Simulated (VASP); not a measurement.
Computed with LDA (Ceperley-Alder, Perdew-Zunger), VASP's LDA PAW potentials (set 64) (plane waves; VASP).

A VASP calculation is set up with these files.

**POSCAR**
```
BaSnO3
1.0
  4.0980154966   0.0000000000   0.0000000000
  0.0000000000   4.0980154966   0.0000000000
  0.0000000000   0.0000000000   4.0980154966
Ba Sn O
1 1 3
Cart
  0.0000000000   0.0000000000   0.0000000000
  2.0490077483   2.0490077483   2.0490077483
  2.0490077483   0.0000000000   2.0490077483
  0.0000000000   2.0490077483   2.0490077483
  2.0490077483   2.0490077483   0.0000000000
```

### KPOINTS
```
kpoints
0
Gamma
 5 5 5
0 0 0
```

### INCAR
```
ISMEAR = 0   ! Gaussian
LCHARG = .FALSE.
LREAL = .FALSE.   ! projection in real space or not
ALGO = Normal
EDIFF = 1E-8   ! SCF stop (eV)
NELM = 100
SIGMA = 0.05
PREC = Accurate
LASPH = .TRUE.
ISIF = 2   ! forces and stress, cell fixed
LWAVE = .FALSE.
LMAXMIX = 4   ! l cut-off of mixed one-centre charges
ENCUT = 520
IBRION = 1
SYSTEM = BaSnO3
EDIFFG = -0.001
NSW = 30   ! most ionic steps
```

POTCAR, in this order: Ba_sv Sn_d O (LDA.64 set). Program: vasp_std.

Question: Estimate the energy per atom (σ→0).

Answer: 
The energy per atom (σ→0) is -7.092 eV/atom.

**OSZICAR**
```
...
DAV:   9    -0.354622576621E+02    0.13621E-01   -0.68338E-02   775   0.267E+00    0.177E-01
DAV:  10    -0.354625875405E+02   -0.32988E-03   -0.46143E-03   743   0.684E-01    0.804E-02
DAV:  11    -0.354624603812E+02    0.12716E-03   -0.12352E-03   758   0.349E-01    0.241E-02
DAV:  12    -0.354624570510E+02    0.33301E-05   -0.58488E-05   615   0.580E-02    0.139E-02
DAV:  13    -0.354624559656E+02    0.10855E-05   -0.86931E-06   733   0.189E-02    0.246E-03
DAV:  14    -0.354624559667E+02   -0.11487E-08   -0.32276E-07   711   0.560E-03    0.739E-04
DAV:  15    -0.354624559677E+02   -0.96315E-09   -0.56152E-08   660   0.211E-03
   1 F= -.35462456E+02 E0= -.35462456E+02  d E =-.354625E+02
```

The compound is BaSnO3 in the cubic perovskite structure. It was relaxed first. The start is the result of an earlier pass.
